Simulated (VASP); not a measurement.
# GaHBrOF: constrained RPA: how the levels kept from screening move one pair's Coulomb integrals

GaHBrOF, molecule in box, 5 atoms in the cell. PBE, constrained RPA for the effective Coulomb interaction; PAW potentials O_GW, Ga_d_GW, F_GW, Br_GW, H_GW (PBE set).

Room added around the molecule (Å): 8; Target states: HOMO and LUMO; Empty bands asked for: 370; Cutoff of the response function (eV): 80.

## Input

INCAR.step1:
```
SYSTEM = GaHBrOF
ENCUT = 490
PREC = Accurate
ISMEAR = -1
SIGMA = 0.02
LASPH = .True.
EDIFF = 1E-7
GGA = PE
ALGO = Normal
NELM = 150
LWAVE = .True.
LCHARG = .False.
```

INCAR.step2, as INCAR.step1 but for:
```
- NELM = 150
+ NELM = 40
+ NELMIN = 12
+ NBANDS = 387
+ LOPTICS = .True.
```

INCAR.step3:
```
SYSTEM = GaHBrOF
ENCUT = 490
PREC = Accurate
ISMEAR = -1
SIGMA = 0.02
LASPH = .True.
GGA = PE
ALGO = CRPA
NBANDS = 388
ENCUTGW = 80
PRECFOCK = Fast
LOCALIZED_BASIS = BLOCH
LWAVE = .False.
LCHARG = .False.
NTARGET_STATES = 17 18
```

INCAR.step4, as INCAR.step3 but for:
```
+ NCRPA_BANDS = 17 18
```

INCAR.step5 to INCAR.step6 change the same tag again: NCRPA_BANDS = 16 17 18 19, 15 16 17 18 19 20.

KPOINTS:
```
k-points
0
Gamma
  1 1 1
```

POSCAR:
```
GaHBrOF
1.0
    9.5300000000      0.0000000000      0.0000000000
    0.0000000000     11.2200000000      0.0000000000
    0.0000000000      0.0000000000     11.5000000000
O Ga F Br H
1 1 1 1 1
Direct
    0.4195383000      0.3565374300      0.5709869600
    0.4716474200      0.4857709500      0.4953695600
    0.4355718800      0.4896301200      0.3476130400
    0.5804617000      0.6434625700      0.5774565300
    0.4420461700      0.3589705800      0.6523869600
```

Commands (each step's output is kept before the next begins):
```
cat potpaw_PBE.64/O_GW/POTCAR potpaw_PBE.64/Ga_d_GW/POTCAR potpaw_PBE.64/F_GW/POTCAR potpaw_PBE.64/Br_GW/POTCAR potpaw_PBE.64/H_GW/POTCAR > POTCAR
cp INCAR.step1 INCAR
mpirun -np 4 vasp_std > vasp.out
cp INCAR.step2 INCAR
mpirun -np 4 vasp_std > vasp.out
cp INCAR.step3 INCAR
mpirun -np 4 vasp_std > vasp.out
rm WFULL*.tmp
cp INCAR.step4 INCAR
mpirun -np 4 vasp_std > vasp.out
rm WFULL*.tmp
cp INCAR.step5 INCAR
mpirun -np 4 vasp_std > vasp.out
rm WFULL*.tmp
cp INCAR.step6 INCAR
mpirun -np 4 vasp_std > vasp.out
```

## Result

- Smallest screened Coulomb mean in the table (eV): 6.52
- Largest (eV): 6.58

The same integrals with different levels kept from screening:

| Transitions left out of the screening | Number of target states | Screened Coulomb mean (eV) | Screened exchange between states (eV) | Bare exchange between states (eV) |
|---|---|---|---|---|
| nothing | 2 | 6.52 | 0.16 | 0.27 |
| HOMO and LUMO (bands 17 to 18) | 2 | 6.53 | 0.18 | 0.27 |
| HOMO-1 to LUMO+1 (bands 16 to 19) | 2 | 6.55 | 0.18 | 0.27 |
| HOMO-2 to LUMO+2 (bands 15 to 20) | 2 | 6.58 | 0.18 | 0.27 |

Target levels:

| Band | Energy (eV) | Occupation |
|---|---|---|
| 17 | -7.27 | 1.00 |
| 18 | -2.53 | 0.00 |

Limits: another level lies only 0.10 eV from the targets, so small changes of the settings can swap it in.

VASP 6.6.1 took 187 s on 4 cores (AMD EPYC 9R45 (Zen 5)), a shared host.
